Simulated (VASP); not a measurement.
Data:

```yaml
crystal:
  lattice:
    - [2.53233, -2.50957, -0.00498]
    - [2.53233, 2.50957, -0.00498]
    - [-1.90182, 0.00000, 5.24858]
  atoms:
    - { symbol: Na, position: [0.32473, 0.32473, 0.69005] }
    - { symbol: Na, position: [0.67527, 0.67527, 0.30995] }
    - { symbol: C, position: [0.00000, 0.00000, 0.00000] }
    - { symbol: N, position: [0.15550, 0.15550, 0.22745] }
    - { symbol: N, position: [0.84450, 0.84450, 0.77255] }
```

Computed with PBE GGA, VASP's PBE PAW potentials (set 64) (plane waves; VASP 6.6.1). Run with 500 eV cut-off, 6×6×4 Γ-centred mesh, Gaussian smearing of 0.050 eV, potentials Na_pv C N.

### Question
Estimate the energy per atom (σ→0), band gap (on the k-mesh) with the smallest direct gap where there is one.

### Answer

```json
{
 "band gap (on the k-mesh)": "3.01 eV",
 "smallest direct gap (on the k-mesh)": "3.19 eV",
 "energy per atom (σ→0)": "-6.166 eV/atom"
}
```

The structure comes from a computed database's Na2CN2 entry (C2/m); how it stands against other phases isn't given here. It was relaxed first.
